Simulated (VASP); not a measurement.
# GaBPN (an interface model) in VASP: notebook

One crystal, GaBPN (an interface model), is run at these levels: PBE; tasks: relaxation of cell and atoms, electrostatic potential.

Everything below comes from runs of VASP 6.6.1. Logs are shortened: lines on timing, memory, paths and dates and some standing lists are left out, and cuts for length are marked.

## Step 1: Starting point

The cell holds a interface, 32 atoms: a = 3.187 Å, b = 4.507 Å, c = 25.652 Å, α = 90.00°, β = 90.00°, γ = 90.00°.

## Step 2: Relaxation of cell and atoms, PBE

INCAR reads:

```
PREC = Accurate ; ENCUT = 600
EDIFF = 1E-7 ; ISMEAR = 0
SIGMA = 0.05 ; LREAL = F
LASPH = T ; NELM = 80
ALGO = Fast ; ISIF = 3
LWAVE = F ; LCHARG = F
GGA = PE ; IBRION = 2
NSW = 60 ; EDIFFG = -0.02
LATTICE_CONSTRAINTS = .FALSE. .FALSE. .TRUE. ; KPAR = 8
```

KPOINTS reads:

```
Automatic mesh
0
Gamma
  7 5 1
```

POSCAR reads:

```
GaBPN
1.0
    3.1869311255      0.0000000000      0.0000000000
    0.0000000000      4.5070012200      0.0000000000
    0.0000000000      0.0000000000     25.6524295754
B P Ga N
8 8 8 8
Direct
    0.0000000000      0.0000000000      0.0000000000
    0.5000000000      0.5000000000      0.0628824700
    0.0000000000      0.0000000000      0.1257649401
    0.5000000000      0.5000000000      0.1886474101
    0.0000000000      0.0000000000      0.2515298802
    0.5000000000      0.5000000000      0.3144123502
    0.0000000000      0.0000000000      0.3772948202
    0.5000000000      0.5000000000      0.4401772903
    0.0000000000      0.2500000000      0.0628824700
    0.5000000000      0.7500000000      0.0000000000
    0.0000000000      0.2500000000      0.1886474101
    0.5000000000      0.7500000000      0.1257649401
    0.0000000000      0.2500000000      0.3144123502
    0.5000000000      0.7500000000      0.2515298802
    0.0000000000      0.2500000000      0.4401772903
    0.5000000000      0.7500000000      0.3772948202
    0.0000000000      0.0000000000      0.5030597603
    0.5000000000      0.5000000000      0.5651772903
    0.0000000000      0.0000000000      0.6272948202
    0.5000000000      0.5000000000      0.6894123502
    0.0000000000      0.0000000000      0.7515298802
    0.5000000000      0.5000000000      0.8136474101
    0.0000000000      0.0000000000      0.8757649401
    0.5000000000      0.5000000000      0.9378824700
    0.0000000000      0.2500000000      0.5651772903
    0.5000000000      0.7500000000      0.5030597603
    0.0000000000      0.2500000000      0.6894123502
    0.5000000000      0.7500000000      0.6272948202
    0.0000000000      0.2500000000      0.8136474101
    0.5000000000      0.7500000000      0.7515298802
    0.0000000000      0.2500000000      0.9378824700
    0.5000000000      0.7500000000      0.8757649401
```

Potentials or basis: VASP PAW PBE potentials, release 64 (B, P, Ga_d, N).

Started as:

```sh
$ cat potpaw_PBE.64/B/POTCAR potpaw_PBE.64/P/POTCAR potpaw_PBE.64/Ga_d/POTCAR potpaw_PBE.64/N/POTCAR > POTCAR
$ mpirun -np 8 vasp_std > vasp.out
```

OUTCAR:

```text
PREC = Accurate
   ENCUT = 600
   EDIFF = 1E-7
   ISMEAR = 0
   LREAL = F
   LASPH = T
   NELM = 80
   ISIF = 3
   GGA = PE
   IBRION = 2
   NSW = 60
   EDIFFG = -0.02

 ion  position               nearest neighbor table
   1  0.000  0.000  0.000-  10 1.95  10 1.95  31 1.95   9 1.97
   2  0.500  0.500  0.063-   9 1.95   9 1.95  10 1.97  12 1.97
   3  0.000  0.000  0.126-  12 1.95  12 1.95  11 1.97   9 1.97
   4  0.500  0.500  0.189-  11 1.95  11 1.95  12 1.97  14 1.97
   5  0.000  0.000  0.252-  14 1.95  14 1.95  13 1.97  11 1.97
   6  0.500  0.500  0.314-  13 1.95  13 1.95  16 1.97  14 1.97
[... 24 lines left out ...]
  31  0.000  0.250  0.938-  23 1.95  24 1.95  24 1.95   1 1.95
  32  0.500  0.750  0.876-  24 1.95  23 1.95  23 1.95  22 1.95

  LATTYP: Found a simple orthorhombic cell.
 ALAT       =     3.1869311255
 B/A-ratio  =     1.4142135624
 C/A-ratio  =     8.0492575977

  Lattice vectors:

 A1 = (   3.1869311255,   0.0000000000,   0.0000000000)
 A2 = (   0.0000000000,   4.5070012200,   0.0000000000)
 A3 = (   0.0000000000,   0.0000000000,  25.6524295754)

Analysis of symmetry for initial positions (statically):
=====================================================================
 Subroutine PRICEL returns:
 Original cell was already a primitive cell.

 Routine SETGRP: Setting up the symmetry group for a
 simple orthorhombic supercell.

 Subroutine GETGRP returns: Found  2 space group operations
 (whereof  2 operations were pure point group operations)
 out of a pool of  8 trial point group operations.

The static configuration has the point symmetry C_1h.

Analysis of symmetry for dynamics (positions and initial velocities):
=====================================================================
 Subroutine PRICEL returns:
 Original cell was already a primitive cell.

 Routine SETGRP: Setting up the symmetry group for a
 simple orthorhombic supercell.

 Subroutine GETGRP returns: Found  2 space group operations
 (whereof  2 operations were pure point group operations)
 out of a pool of  8 trial point group operations.

The dynamic configuration has the point symmetry C_1h.

 Subroutine INISYM returns: Found  2 space group operations
 (whereof  2 operations are pure point group operations),
 and found     1 'primitive' translations

----------------------------------------------------------------------------------------

                                     Primitive cell

  volume of cell :     368.4587

  direct lattice vectors                    reciprocal lattice vectors
     3.186931126  0.000000000  0.000000000     0.313781491  0.000000000  0.000000000
     0.000000000  4.507001220  0.000000000     0.000000000  0.221877020  0.000000000
     0.000000000  0.000000000 25.652429575     0.000000000  0.000000000  0.038982662

  length of vectors
     3.186931126  4.507001220 25.652429575     0.313781491  0.221877020  0.038982662

  position of ions in fractional coordinates (direct lattice)
     0.000000000  0.000000000  0.000000000
     0.500000000  0.500000000  0.062882470
     0.000000000  0.000000000  0.125764940
     0.500000000  0.500000000  0.188647410
     0.000000000  0.000000000  0.251529880
     0.500000000  0.500000000  0.314412350
[... 24 lines left out ...]
     0.000000000  0.250000000  0.937882470
     0.500000000  0.750000000  0.875764940

  ion indices of the primitive-cell ions
   primitive index   ion index
                 1           1
                 2           2
                 3           3
                 4           4
                 5           5
                 6           6
[... 24 lines left out ...]
                31          31
                32          32

----------------------------------------------------------------------------------------

 KPOINTS: Automatic mesh

Automatic generation of k-mesh.
 Grid dimensions read from file:
 generate k-points for:    7    5    1

 Generating k-lattice:

  Cartesian coordinates                     Fractional coordinates (reciprocal lattice)
     0.044825927  0.000000000  0.000000000     0.142857143  0.000000000  0.000000000
     0.000000000  0.044375404  0.000000000     0.000000000  0.200000000  0.000000000
     0.000000000  0.000000000  0.038982662     0.000000000  0.000000000  1.000000000

  Length of vectors
     0.044825927  0.044375404  0.038982662

  Shift w.r.t. Gamma in fractional coordinates (k-lattice)
     0.000000000  0.000000000  0.000000000

 Subroutine IBZKPT returns following result:
 ===========================================

 Found     12 irreducible k-points:

 Following reciprocal coordinates:
            Coordinates               Weight
  0.000000  0.000000  0.000000      1.000000
  0.142857  0.000000  0.000000      2.000000
  0.285714  0.000000  0.000000      2.000000
  0.428571  0.000000  0.000000      2.000000
  0.000000  0.200000  0.000000      2.000000
  0.142857  0.200000  0.000000      4.000000
  0.285714  0.200000  0.000000      4.000000
  0.428571  0.200000  0.000000      4.000000
  0.000000  0.400000  0.000000      2.000000
  0.142857  0.400000  0.000000      4.000000
  0.285714  0.400000  0.000000      4.000000
  0.428571  0.400000  0.000000      4.000000
   k-points           NKPTS =     12   k-points in BZ     NKDIM =     12   number of bands    NBANDS=    124
   number of dos      NEDOS =    301   number of ions     NIONS =     32
   total plane-waves  NPLWV = 211680
   dimension x,y,z NGX =    28 NGY =   36 NGZ =  210
   dimension x,y,z NGXF=    56 NGYF=   72 NGZF=  420
   ions per type =               8   8   8   8
   NGX,Y,Z   is equivalent  to a cutoff of  14.61, 13.28, 13.61 a.u.
   NGXF,Y,Z  is equivalent  to a cutoff of  29.21, 26.56, 27.22 a.u.
 SYSTEM =  unknown system
   PREC   = accura    normal or accurate (medium, high low for compatibility)
   ISTART =      0    job   : 0-new  1-cont  2-samecut
   ICHARG =      2    charge: 1-file 2-atom 10-const
   ISPIN  =      1    spin polarized calculation?
   LNONCOLLINEAR =      F non collinear calculations
   LSORBIT =      F    spin-orbit coupling
   LASPH  =      T    aspherical Exc in radial PAW
   ENCUT  =  600.0 eV  44.10 Ry    6.64 a.u.   6.37  9.00 51.23*2*pi/ulx,y,z
   NELM   =     80;   NELMIN=  2; NELMDL= -5     # of ELM steps
   EDIFF  = 0.1E-06   stopping-criterion for ELM
   LREAL  =      F    real-space projection
   EDIFFG = -.2E-01   stopping-criterion for IOM
   NSW    =     60    number of steps for IOM
   IBRION =      2    ionic relax: 0-MD 1-quasi-New 2-CG
   NFREE  =      1    steps in history (QN), initial steepest desc. (CG)
   ISIF   =      3    stress and relaxation
   ISYM   =      2    0-nonsym 1-usesym 2-fastsym
   POTIM  = 0.5000    time-step for ionic-motion
   TEBEG  =    0.0;   TEEND  =   0.0 temperature during run
   PSTRESS=    0.0 pullay stress
   NELECT =     208.0000    total number of electrons
   NUPDOWN=      -1.0000    fix difference up-down
   EMIN   =  10.00;   EMAX   =-10.00  energy-range for DOS
   EFERMI =   0.00;   METHOD = LEGACY
   ISMEAR =     0;   SIGMA  =   0.05  broadening in eV -4-tet -1-fermi 0-gaus
   EFERMI_NEDOS =   21; number of points for ismear=-14 and -15
   IALGO  =     68    algorithm
   IMIX   =      4    mixing-type and parameters
     AMIX     =   0.40;   BMIX     =  1.00
     AMIX_MAG =   1.60;   BMIX_MAG =  1.00
  volume/ion in A,a.u.               =      11.51        77.70
  Fermi-wavevector in a.u.,A,eV,Ry     =   1.353006  2.556810 24.907161  1.830625
  Thomas-Fermi vector in A             =   2.480297
   LORBIT       =      0    0 simple, 1 ext, 2 COOP (PROOUT), +10 PAW based schemes
   GGA     = PE    functional components
   LHFCALC =     F    Hartree Fock is set to
   AEXX    =    0.0000 exact exchange contribution
   IVDW    =     0    specifies the selected vdW correction
   LEPSILON=     F    determine dielectric tensor
   LRPA    =     F    only Hartree local field effects (RPA)
 conjugate gradient relaxation of ions
 non-spin polarized calculation
 RMM-DIIS sequential band-by-band and
 Gauss-broadening in eV      SIGMA  =   0.05
  energy-cutoff  :      600.00
  volume of cell :      368.46
 maximum number of plane-waves:     12366
 NGX is ok and might be reduce to    28
   NGX = 13   NGY = 19   NGZ =103

--------------------------------------- Ionic step        1  -------------------------------------------

 number of electron     208.0000049 magnetization

 Free energy of the ion-electron system (eV)
  ---------------------------------------------------
  ext. energy  EPLUGINS =         0.00000000
  ---------------------------------------------------
  free energy    TOTEN  =      -196.46683657 eV

  energy without entropy =     -196.46683657  energy(sigma->0) =     -196.46683657

------------------------ aborting loop because EDIFF is reached ----------------------------------------

  FORCE on cell =-STRESS in cart. coord.  units (eV):
  Direction    XX          YY          ZZ          XY          YZ          ZX
  --------------------------------------------------------------------------------------
  -------------------------------------------------------------------------------------
  Total       12.2564251     16.3134997     18.0163382      0.0000000      0.4563447      0.0000000
  in kB       53.2948863     70.9363542     78.3408449      0.0000000      1.9843337      0.0000000
  external PRESSURE =      67.5240285 kB  Pullay stress =       0.0000000 kB
[... 179 lines left out ...]
  FREE ENERGIE OF THE ION-ELECTRON SYSTEM (eV)
  ---------------------------------------------------
  free  energy   TOTEN  =      -198.5011766149 eV

  energy  without entropy=     -198.5011766149  energy(sigma->0) =     -198.50117661

[... ionic steps 4 to 29 ...]

--------------------------------------- Ionic step       30  -------------------------------------------

 number of electron     208.0000008 magnetization

------------------------ aborting loop because EDIFF is reached ----------------------------------------

  FORCE on cell =-STRESS in cart. coord.  units (eV):
  Direction    XX          YY          ZZ          XY          YZ          ZX
  --------------------------------------------------------------------------------------
  -------------------------------------------------------------------------------------
  Total       10.9166074      9.9594262     -0.0458673      0.0000000      0.0049384      0.0000000
  in kB       47.1478380     43.0138593     -0.1980968      0.0000000      0.0213286      0.0000000
  external PRESSURE =      29.9878668 kB  Pullay stress =       0.0000000 kB
[... 117 lines left out ...]
  energy  without entropy=     -199.9450261624  energy(sigma->0) =     -199.94502616

--------------------------------------- Ionic step       32  -------------------------------------------

 number of electron     208.0000010 magnetization

 Free energy of the ion-electron system (eV)
  ---------------------------------------------------
  ext. energy  EPLUGINS =         0.00000000
  ---------------------------------------------------
  free energy    TOTEN  =      -199.94541823 eV

  energy without entropy =     -199.94541823  energy(sigma->0) =     -199.94541823

 E-fermi :   7.3821     XC(G=0): -11.2753

 val. band max:        7.1636437129   @ k =   0.0000   0.0000   0.0000
 cond. band min:       7.8513077411   @ k =   0.0000   0.0000   0.0000
 fundamental gap:      0.6876640282
 Fermi energy:         7.3821328882

 k-point     1 :       0.0000    0.0000    0.0000
  band No.  band energies     occupation
      1     -10.2310      2.00000
      2     -10.1055      2.00000
      3      -9.8823      2.00000
      4      -9.6265      2.00000
      5      -9.4515      2.00000
      6      -9.3474      2.00000
[... 1417 lines left out ...]
    115      11.3433      0.00000
    116      11.3880      0.00000
 [bands above 116 left out]

------------------------ aborting loop because EDIFF is reached ----------------------------------------

  FORCE on cell =-STRESS in cart. coord.  units (eV):
  Direction    XX          YY          ZZ          XY          YZ          ZX
  --------------------------------------------------------------------------------------
  -------------------------------------------------------------------------------------
  Total       10.9021861     10.0216997      0.1059108      0.0000000     -0.0015617      0.0000000
  in kB       47.0924072     43.2891125      0.4574859      0.0000000     -0.0067460      0.0000000
  external PRESSURE =      30.2796685 kB  Pullay stress =       0.0000000 kB
[... 47 lines left out ...]
  FREE ENERGIE OF THE ION-ELECTRON SYSTEM (eV)
  ---------------------------------------------------
  free  energy   TOTEN  =      -199.9454182252 eV

  energy  without entropy=     -199.9454182252  energy(sigma->0) =     -199.94541823

 reached required accuracy - stopping structural energy minimisation
```

Run time: 1.9 h. Hardware: 8 MPI ranks of Intel Xeon Platinum 8488C (Sapphire Rapids), shared host; peak memory 0.91 GiB.

What came out:

```
Free energy                            : -199.9454 eV
Relaxed volume                         : 11.59 Å³/atom
Relaxed cell                           : a = 3.187 Å, b = 4.507 Å, c = 25.823 Å, α = 90.00°, β = 90.00°, γ = 90.00°
Space group after relaxing (to 0.05 Å) : Pmn2_1 (No. 31)
Energy gained by relaxing              : 108.7 meV/atom
Ionic steps                            : 32
Pressure after relaxing                : 3.0 GPa
Largest force after relaxing           : 0.018 eV/Å
Band gap on the k mesh                 : 0.69 eV, direct
```

Forces in eV/Å, atoms in the order of the input:
```
B    0.000 -0.006 -0.008
B    0.000 -0.011 -0.003
B    0.000 -0.005 -0.013
B    0.000  0.005 -0.005
B    0.000  0.005  0.005
B    0.000 -0.004  0.014
B    0.000 -0.008  0.003
B    0.000 -0.007  0.010
P    0.000  0.003 -0.009
P    0.000  0.003 -0.007
P    0.000  0.015 -0.001
P    0.000  0.008 -0.012
P    0.000  0.009  0.012
P    0.000  0.013 -0.002
P    0.000  0.006  0.003
P    0.000 -0.001  0.006
Ga   0.000 -0.017  0.003
Ga   0.000  0.001  0.003
Ga   0.000 -0.003 -0.011
Ga   0.000 -0.003 -0.015
Ga   0.000 -0.004  0.016
Ga   0.000 -0.002  0.011
Ga   0.000  0.003 -0.002
Ga   0.000 -0.016  0.000
N    0.000 -0.003  0.003
N    0.000  0.007  0.002
N    0.000  0.003  0.000
N    0.000  0.002 -0.001
N    0.000  0.002  0.003
N    0.000  0.003  0.003
N    0.000  0.007 -0.004
N    0.000 -0.003 -0.004
```

The path:
```csv
step,energy change (eV),largest force (eV/Å),pressure (GPa),volume (Å³)
1,0.0000,7.5075,6.75,368.46
2,-0.4751,3.7376,1.13,378.47
3,-2.0343,2.1990,2.93,372.93
4,-2.7712,0.9768,2.64,371.91
5,-2.8666,0.9079,2.81,371.42
6,-3.0370,0.7292,3.18,370.89
7,-3.0379,0.8075,3.22,370.85
8,-3.1507,0.3435,3.15,370.76
9,-3.1541,0.4828,3.14,370.74
10,-3.2076,0.2368,3.25,370.46
11,-3.2167,0.3373,3.34,370.29
12,-3.2603,0.2218,3.14,370.71
13,-3.2800,0.3823,2.91,371.24
14,-3.3206,0.2330,2.93,371.14
15,-3.3452,0.3403,2.99,370.99
16,-3.3867,0.2527,3.07,370.85
17,-3.4044,0.3874,3.21,370.67
18,-3.4428,0.1844,3.11,370.83
19,-3.4512,0.3070,3.05,370.93
20,-3.4688,0.1332,3.04,370.88
21,-3.4691,0.1071,3.04,370.88
22,-3.4725,0.0673,2.92,371.13
23,-3.4725,0.0638,2.93,371.13
24,-3.4745,0.0428,2.96,371.04
25,-3.4747,0.0649,2.98,371.00
26,-3.4762,0.0402,3.03,370.89
27,-3.4764,0.0567,3.05,370.84
28,-3.4775,0.0391,2.98,371.00
29,-3.4775,0.0439,2.97,371.02
30,-3.4782,0.0317,3.00,370.97
31,-3.4782,0.0377,3.00,370.96
32,-3.4786,0.0177,3.03,370.91
```

Final structure:
```
B P Ga N
1.0
     3.18693    0.00000    0.00000
     0.00000    4.50700    0.00000
     0.00000    0.00000   25.82337
B P Ga N
8 8 8 8
Cartesian
  0.0000 0.2127 25.7439
  1.5935 2.4620 1.7120
  0.0000 0.2041 3.2502
  1.5935 2.4587 4.9023
  0.0000 0.2051 6.4751
  1.5935 2.4574 8.1271
  0.0000 0.2083 9.6652
  1.5935 2.4662 11.4563
  0.0000 1.3337 1.6218
  1.5935 3.5927 0.1381
  0.0000 1.3285 4.8676
  1.5935 3.5824 3.3009
  0.0000 1.3288 8.0764
  1.5935 3.5820 6.5100
  0.0000 1.3392 11.2389
  1.5935 3.5872 9.7555
  0.0000 4.3299 12.9723
  1.5935 2.0456 14.5240
  0.0000 4.2989 16.1941
  1.5935 2.0467 17.7789
  0.0000 4.3002 19.4203
  1.5935 2.0453 21.0053
  0.0000 4.2990 22.6756
  1.5935 2.0763 24.2276
  0.0000 0.9133 14.5950
  1.5935 3.1744 12.8673
  0.0000 0.9109 17.8054
  1.5935 3.1624 16.1523
  0.0000 0.9087 21.0471
  1.5935 3.1643 19.3939
  0.0000 0.9207 24.3328
  1.5935 3.1665 22.6047
```

Expect the measured gap to be larger: semilocal functionals such as PBE lack the derivative discontinuity.

(Part 1 of 2 ends here.)
